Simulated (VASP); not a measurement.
Calculation: LDA (Ceperley-Alder, Perdew-Zunger), VASP's LDA PAW potentials (set 64) (plane waves; VASP 6.6.1).

VASP input:

### POSCAR
```
CdSe
1.0
  2.0799795879  -3.6026301003   0.0000000000
  2.0799795879   3.6026301003   0.0000000000
  0.0000000000   0.0000000000   6.7872082645
Cd Se
2 2
Cart
  2.0799795879  -1.2008791019   3.3941830750
  2.0799795879   1.2008791019   0.0005789428
  2.0799795879  -1.2008791019   5.9450154969
  2.0799795879   1.2008791019   2.5514113647
```

**KPOINTS**
```
kpoints
0
gamma
 6 6 4
0 0 0
```

INCAR:
```
ALGO = Normal
EDIFF = 1E-6
EDIFFG = -0.02
ENCUT = 500
IBRION = 2
ISIF = 3
ISMEAR = 0
LASPH = .TRUE.
LCHARG = .FALSE.
LMAXMIX = 4
LREAL = .FALSE.
LWAVE = .FALSE.
NELM = 100
NSW = 40
PREC = Accurate
PSTRESS = 100
SIGMA = 0.05
SYSTEM = CdSe
```

POTCAR, in this order: Cd Se (LDA.64 set). Program: vasp_std.

Energy and stress use the plane-wave basis of the starting cell.

**Question.** Estimate the energy per atom (σ→0), volume per atom, band gap (on the k-mesh).

**Answer.** 
| Property | Value |
|---|---|
| energy per atom (σ→0) | -3.288 eV/atom |
| band gap (on the k-mesh) | 0.75 eV |
| volume per atom | 24.06 Å³/atom |

### OSZICAR
```
...
   4 F= -.71452096E+01 E0= -.71452096E+01  d E =-.910483E-01
       N       E                     dE             d eps       ncg     rms          rms(c)
DAV:   1    -0.131522793940E+02   -0.58004E-02   -0.26556E-02   936   0.132E+00    0.125E-01
DAV:   2    -0.131520169247E+02    0.26247E-03   -0.96116E-04  1088   0.388E-01    0.493E-02
DAV:   3    -0.131519849166E+02    0.32008E-04   -0.85937E-05  1022   0.833E-02    0.425E-02
DAV:   4    -0.131519772462E+02    0.76704E-05   -0.14147E-05  1038   0.317E-02    0.594E-03
DAV:   5    -0.131519766108E+02    0.63537E-06   -0.41297E-06   852   0.276E-02
   5 F= -.71452970E+01 E0= -.71452970E+01  d E =-.874083E-04
```

The compound is CdSe in the wurtzite structure. This run relaxes it under an external pressure of 10 GPa, where real CdSe takes the rock-salt structure, so the values are those of a metastable phase. Symmetry was kept, so distortions that lower it aren't found.
